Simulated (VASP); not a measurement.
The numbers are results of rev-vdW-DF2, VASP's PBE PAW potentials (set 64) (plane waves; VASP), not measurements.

VASP input:

### KPOINTS
```
Regular mesh
0
Gamma
 9 9 6
0 0 0
```

### POSCAR
```
PtTe2
1
    1.9961264278    -3.4573920093     0.0000000000
    1.9961264278     3.4573920093     0.0000000000
    0.0000000000     0.0000000000     5.1022740465
Te Pt
2 1
Direct
  0.3333330000   0.6666670000   0.2625590382
  0.6666670000   0.3333330000   0.7374409618
  0.0000000000   0.0000000000   0.0000000000
```

**INCAR**
```
# general
SYSTEM   = PtTe2
PREC     = Accurate
ENCUT    = 520   # plane-wave cut-off (eV)
LREAL    = .FALSE.
LASPH    = .TRUE.   # aspherical one-centre terms

# electronic loop
EDIFF    = 1E-7   # SCF stop (eV)
NELM     = 100   # most electronic steps
ALGO     = Normal
LMAXMIX  = 6   # l cut-off of mixed one-centre charges

# smearing
ISMEAR   = 1
SIGMA    = 0.1

# functional
GGA      = MK
LUSE_VDW = .TRUE.
AGGAC    = 0.0
PARAM1   = 0.1234568
PARAM2   = 0.7114
ZAB_VDW  = -1.8867

# ions
IBRION   = 2
NSW      = 30   # most ionic steps
ISIF     = 4
EDIFFG   = -0.01   # ionic stop

# output
LWAVE    = .FALSE.
LCHARG   = .FALSE.
```

POTCAR, in this order: Te Pt (PBE.64 set). Program: vasp_std.

What VASP printed:

### OUTCAR
```
 ion  position               nearest neighbor table
   1  0.333  0.667  0.263-   3 2.67   3 2.67   3 2.67   2 3.34   2 3.34   2 3.34   2 3.53   2 3.53
                             2 3.53
   2  0.667  0.333  0.737-   3 2.67   3 2.67   3 2.67   1 3.34   1 3.34   1 3.34   1 3.53   1 3.53
                             1 3.53
   3  0.000  0.000  0.000-   1 2.67   2 2.67   2 2.67   1 2.67   2 2.67   1 2.67
  LATTYP: Found a hexagonal cell.
 ALAT       =     3.9922525248
 C/A-ratio  =     1.2780439150
 Subroutine PRICEL returns:
 Original cell was already a primitive cell.
 Subroutine GETGRP returns: Found 12 space group operations
The static configuration has the point symmetry D_3d.
The dynamic configuration has the point symmetry D_3d.
 Subroutine INISYM returns: Found 12 space group operations
 Subroutine IBZKPT returns following result:
 Found     62 irreducible k-points:

 Following reciprocal coordinates:
            Coordinates               Weight
  0.000000  0.000000  0.000000      1.000000
  0.111111 -0.000000  0.000000      6.000000
  0.222222  0.000000  0.000000      6.000000
  0.333333 -0.000000  0.000000      6.000000
  0.444444  0.000000  0.000000      6.000000
...
```

**OSZICAR**
```
       N       E                     dE             d eps       ncg     rms          rms(c)
DAV:   1     0.118385189953E+03    0.11839E+03   -0.94961E+03  1860   0.126E+03
DAV:   2    -0.390649061684E+01   -0.12229E+03   -0.11946E+03  2399   0.220E+02
DAV:   3    -0.842164938023E+01   -0.45152E+01   -0.44541E+01  2294   0.453E+01
DAV:   4    -0.847663601326E+01   -0.54987E-01   -0.54977E-01  2431   0.549E+00
DAV:   5    -0.847754230186E+01   -0.90629E-03   -0.90627E-03  2371   0.606E-01    0.144E+01
DAV:   6    -0.821102855417E+01    0.26651E+00   -0.22759E+00  1923   0.142E+01    0.957E+00
DAV:   7    -0.812038514074E+01    0.90643E-01   -0.59891E-01  1888   0.788E+00    0.389E+00
DAV:   8    -0.809513070332E+01    0.25254E-01   -0.62794E-02  2007   0.239E+00    0.947E-01
DAV:   9    -0.809317201260E+01    0.19587E-02   -0.10372E-02  2119   0.947E-01    0.345E-01
DAV:  10    -0.809323916643E+01   -0.67154E-04   -0.13008E-03  2196   0.259E-01    0.910E-02
DAV:  11    -0.809323259241E+01    0.65740E-05   -0.16343E-04  2098   0.983E-02    0.680E-02
DAV:  12    -0.809323425044E+01   -0.16580E-05   -0.70997E-06  2289   0.196E-02    0.395E-02
DAV:  13    -0.809323105500E+01    0.31954E-05   -0.79513E-06  2007   0.254E-02    0.901E-03
DAV:  14    -0.809323090773E+01    0.14727E-06   -0.15063E-06  2238   0.879E-03    0.128E-03
DAV:  15    -0.809323090761E+01    0.11642E-09   -0.33477E-08  1056   0.155E-03
   1 F= -.80932309E+01 E0= -.80934582E+01  d E =-.809323E+01
       N       E                     dE             d eps       ncg     rms          rms(c)
DAV:   1    -0.811930949464E+01   -0.26079E-01   -0.14448E+00  1881   0.762E+00    0.909E-01
DAV:   2    -0.811914024353E+01    0.16925E-03   -0.41483E-02  2063   0.141E+00    0.380E-01
DAV:   3    -0.811833825743E+01    0.80199E-03   -0.15247E-03  2556   0.296E-01    0.231E-01
DAV:   4    -0.811807341677E+01    0.26484E-03   -0.81436E-04  2119   0.211E-01    0.690E-02
DAV:   5    -0.811807619270E+01   -0.27759E-05   -0.10654E-04  1930   0.738E-02    0.250E-02
DAV:   6    -0.811807607547E+01    0.11723E-06   -0.60660E-06  2308   0.205E-02    0.132E-02
DAV:   7    -0.811807585840E+01    0.21707E-06   -0.52450E-07  2043   0.665E-03    0.469E-03
DAV:   8    -0.811807591421E+01   -0.55810E-07   -0.10453E-07  1056   0.320E-03
   2 F= -.81180759E+01 E0= -.81184796E+01  d E =-.248450E-01
       N       E                     dE             d eps       ncg     rms          rms(c)
DAV:   1    -0.812187006641E+01   -0.37942E-02   -0.45368E-01  1895   0.429E+00    0.485E-01
DAV:   2    -0.812191309413E+01   -0.43028E-04   -0.13030E-02  2063   0.781E-01    0.217E-01
DAV:   3    -0.812166472090E+01    0.24837E-03   -0.43800E-04  2609   0.159E-01    0.133E-01
DAV:   4    -0.812157818989E+01    0.86531E-04   -0.24808E-04  2112   0.118E-01    0.357E-02
DAV:   5    -0.812157877929E+01   -0.58939E-06   -0.31057E-05  1944   0.388E-02    0.132E-02
DAV:   6    -0.812157865754E+01    0.12175E-06   -0.14733E-06  2322   0.978E-03    0.712E-03
DAV:   7    -0.812157857191E+01    0.85633E-07   -0.11662E-07  1091   0.328E-03
   3 F= -.81215786E+01 E0= -.81219876E+01  d E =-.283477E-01
       N       E                     dE             d eps       ncg     rms          rms(c)
DAV:   1    -0.812158317714E+01   -0.45196E-05   -0.13853E-03  1909   0.238E-01    0.256E-02
DAV:   2    -0.812158383308E+01   -0.65594E-06   -0.39892E-05  2042   0.431E-02    0.126E-02
DAV:   3    -0.812158332142E+01    0.51166E-06   -0.12180E-06  2603   0.839E-03    0.788E-03
DAV:   4    -0.812158334342E+01   -0.22000E-07   -0.76711E-07  2126   0.659E-03
   4 F= -.81215833E+01 E0= -.81219948E+01  d E =-.283524E-01
       N       E                     dE             d eps       ncg     rms          rms(c)
DAV:   1    -0.812237670877E+01   -0.79339E-03   -0.31490E-02  1895   0.128E+00    0.128E-01
DAV:   2    -0.812200656591E+01    0.37014E-03   -0.10454E-03  2140   0.258E-01    0.773E-02
DAV:   3    -0.812193126250E+01    0.75303E-04   -0.17162E-04  2189   0.114E-01    0.338E-02
DAV:   4    -0.812190977798E+01    0.21485E-04   -0.60494E-05  2168   0.603E-02    0.208E-02
DAV:   5    -0.812190942657E+01    0.35142E-06   -0.63705E-06  1958   0.188E-02    0.460E-03
DAV:   6    -0.812190943807E+01   -0.11502E-07   -0.40778E-07  2042   0.527E-03
   5 F= -.81219094E+01 E0= -.81222956E+01  d E =-.326095E-03
       N       E                     dE             d eps       ncg     rms          rms(c)
DAV:   1    -0.812230179920E+01   -0.39237E-03   -0.21191E-02  1895   0.105E+00    0.105E-01
DAV:   2    -0.812205253142E+01    0.24927E-03   -0.70550E-04  2140   0.212E-01    0.640E-02
DAV:   3    -0.812200183131E+01    0.50700E-04   -0.11562E-04  2182   0.936E-02    0.279E-02
DAV:   4    -0.812198729061E+01    0.14541E-04   -0.41161E-05  2182   0.497E-02    0.174E-02
DAV:   5    -0.812198705465E+01    0.23596E-06   -0.43207E-06  1951   0.155E-02    0.378E-03
DAV:   6    -0.812198705983E+01   -0.51830E-08   -0.26888E-07  1596   0.436E-03
   6 F= -.81219871E+01 E0= -.81223508E+01  d E =-.403716E-03
```

OUTCAR:
```
------------------------ aborting loop because EDIFF is reached ----------------------------------------
  FORCE on cell =-STRESS in cart. coord.  units (eV):
  Direction    XX          YY          ZZ          XY          YZ          ZX
  --------------------------------------------------------------------------------------
  Total        2.2135438      2.2135431      2.2135496     -0.0000000     -0.0000000      0.0000000
  in kB       50.3579746     50.3579596     50.3581073     -0.0000000     -0.0000000      0.0000000
  external PRESSURE =      50.3580138 kB  Pullay stress =       0.0000000 kB
  volume of cell :       70.43
      direct lattice vectors                 reciprocal lattice vectors
     2.012902826 -3.486449448  0.000000000     0.248397485 -0.143412376 -0.000000000
     2.012902826  3.486449448  0.000000000     0.248397485  0.143412376 -0.000000000
     0.000000000  0.000000000  5.017579560    -0.000000000  0.000000000  0.199299281
  FREE ENERGIE OF THE ION-ELECTRON SYSTEM (eV)
  ---------------------------------------------------
  free  energy   TOTEN  =        -8.1219870598 eV

  energy  without entropy=       -8.1230782637  energy(sigma->0) =       -8.12235079

 reached required accuracy - stopping structural energy minimisation
```
(Selected blocks of OUTCAR.)

### CONTCAR
```
PtTe2
   1.00000000000000
     2.0129028259908055   -3.4864494483063018    0.0000000000000000
     2.0129028259908055    3.4864494483063018    0.0000000000000000
     0.0000000000000000    0.0000000000000000    5.0175795598286044
  Te              Pt
     2     1
Direct
     0.3333330000000032    0.6666669999999968    0.2703443366616861
     0.6666669999999968    0.3333330000000032    0.7296556633383140
     0.0000000000000000    0.0000000000000000    0.0000000000000000
```

The compound is PtTe2 in the 1T layered structure. This cell is one point of a volume scan, at 0.94 of the reference volume. Symmetry was kept, so distortions that lower it aren't found.
